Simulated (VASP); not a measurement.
Set up this calculation in VASP 6.6.1, as the native input.

```
Task                   : electric field gradients
Functional             : TPSS
Dispersion             : D3
Potentials or basis    : VASP PAW PBE potentials, release 54 (K_sv, Cl, O)
Cutoff                 : 520 eV
k mesh                 : 6 × 6 × 4
Occupations            : tetrahedron
Spin                   : no spin polarisation
Further INCAR settings : ALGO = Normal; EDIFF = 1e-08
```

The structure of KClO2 lies in POSCAR:

```
KClO2
1.0
    3.0723000000     -3.1899000000      0.0000000000
    3.0723000000      3.1899000000      0.0000000000
    0.0000000000      0.0000000000      7.3755000000
K Cl O
2 2 4
Direct
    0.0000000000      0.0000000000      0.5000000000
    0.0000000000      0.0000000000      0.0000000000
    0.4686100000      0.5313900000      0.7500000000
    0.5313900000      0.4686100000      0.2500000000
    0.8816000000      0.5310000000      0.2500000000
    0.1184000000      0.4690000000      0.7500000000
    0.5310000000      0.8816000000      0.7500000000
    0.4690000000      0.1184000000      0.2500000000
```

One way to write it, as run:

INCAR

```
SYSTEM = KClO2
PREC     = Accurate       ! precision mode
ENCUT    = 520            ! plane-wave cutoff, eV
EDIFF    = 1E-8           ! SCF threshold, eV
ISMEAR   = -5             ! smearing method
SIGMA    = 0.05           ! smearing width, eV
LREAL    = .FALSE.        ! projectors in reciprocal space
LASPH    = .TRUE.         ! aspherical terms in the spheres
NELM     = 60             ! most SCF steps
ALGO     = Normal         ! electronic algorithm
ISIF     = 2              ! what is computed and relaxed
LWAVE    = .FALSE.        ! write WAVECAR
LCHARG   = .FALSE.        ! write CHGCAR
METAGGA  = TPSS           ! meta-GGA
LMIXTAU  = .TRUE.       
IVDW     = 11             ! dispersion correction
LEFG     = .TRUE.
```

KPOINTS

```
Automatic mesh
0
G
  6 6 4
  0 0 0
```

Potentials or basis: VASP PAW PBE potentials, release 54 (K_sv, Cl, O).

The run is started by

```bash
$ cat potpaw_PBE.54/K_sv/POTCAR potpaw_PBE.54/Cl/POTCAR potpaw_PBE.54/O/POTCAR > POTCAR
$ mpirun -np 1 vasp_std > vasp.out
```

Results of the run:

```yaml
Pressure: 2.5 GPa
Largest_force: 0.892 eV/Å
Band_gap_on_the_k_mesh: 2.58 eV, indirect (least direct gap 3.31 eV)
Dispersion_energy_per_atom: -0.237 eV
```

Caveat: the PAW data sets were made with another functional, which shifts forces and pressure a little.

Wall time 6.6 min on 1 thread of Intel(R) Xeon(R) 6975P-C (Granite Rapids) (shared host), peak memory 0.38 GiB.
